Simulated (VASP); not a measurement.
VASP 6.6.1 run: YP

INCAR

```
LREAL = .FALSE.
GGA = PS
EDIFF = 1E-7
ENCUT = 520
ISIF = 2
ISMEAR = -1
SIGMA = 0.02
LCHARG = .FALSE.
ADDGRID = .TRUE.
PREC = Accurate
NBANDS = 15
LWAVE = .FALSE.
LASPH = .TRUE.
IBRION = -1
NELM = 120
NSW = 0
```

KPOINTS

```
KPOINTS created by Atomic Simulation Environment
0
Gamma
6 6 6
0 0 0
```

POSCAR

```
Y  P
 1.0000000000000000
     0.0106000000000000    2.6957000000000000    2.7747000000000002
     2.9357000000000002   -0.0727000000000000    2.8578999999999999
     2.9144000000000001    2.7576999999999998   -0.0514000000000000
 Y   P
   1   1
Cartesian
  0.2175454700000000  2.6470882000000002  2.7485985200000003
  2.8073526300000000  3.0382480599999999  2.8362828100000002
```

The recommended PBE PAW datasets give the neutral cell 16 valence electrons.

Command

```
mpirun -np 1 vasp_std
```

Predict the outcome of this run.

It converged. Results: gap between bands v and c on the k mesh 0.95 eV; least direct gap on the k mesh 1.46 eV; pressure 5.4 GPa; largest force 3.55 eV/Å. Band v is the last that the valence electrons fill when counted band by band, and c is the next.

OSZICAR

```
N       E                     dE             d eps       ncg     rms          rms(c)
DAV:   1     0.463013660342E+02    0.46301E+02   -0.74517E+03  3376   0.990E+02
DAV:   2    -0.131214631401E+02   -0.59423E+02   -0.55101E+02  4386   0.197E+02
DAV:   3    -0.162474426903E+02   -0.31260E+01   -0.30913E+01  5180   0.320E+01
DAV:   4    -0.163317958894E+02   -0.84353E-01   -0.84327E-01  4118   0.550E+00
DAV:   5    -0.163332014269E+02   -0.14055E-02   -0.14055E-02  4994   0.605E-01    0.340E+01
DAV:   6    -0.151749152490E+02    0.11583E+01   -0.16550E+00  3892   0.789E+00    0.234E+01
DAV:   7    -0.151283808809E+02    0.46534E-01   -0.60326E-01  4902   0.488E+00    0.651E+00
DAV:   8    -0.151120041144E+02    0.16377E-01   -0.12653E-01  3857   0.228E+00    0.504E-01
DAV:   9    -0.151107767984E+02    0.12273E-02   -0.80021E-03  3864   0.630E-01    0.285E-01
DAV:  10    -0.151106877060E+02    0.89092E-04   -0.50104E-04  4573   0.190E-01    0.194E-01
DAV:  11    -0.151106974205E+02   -0.97144E-05   -0.12064E-04  3979   0.841E-02    0.585E-02
DAV:  12    -0.151106932643E+02    0.41562E-05   -0.15167E-05  4326   0.322E-02    0.119E-02
DAV:  13    -0.151106931745E+02    0.89858E-07   -0.11865E-06  4698   0.808E-03    0.699E-03
DAV:  14    -0.151106930585E+02    0.11598E-06   -0.11884E-07  3542   0.269E-03    0.257E-03
DAV:  15    -0.151106930338E+02    0.24703E-07   -0.15670E-08  2086   0.106E-03
   1 F= -.15110693E+02 E0= -.15110693E+02  d E =-.169301E-11
```

On sound settings PBE gives a gap of 1.01 eV on its mesh and a pressure of 8.3 GPa for the intended cell.

The VASP run behind this (2 atoms in its input) took 83 s on one MPI rank of Intel Xeon Platinum 8488C. The host was shared with other jobs, which can slow a run.
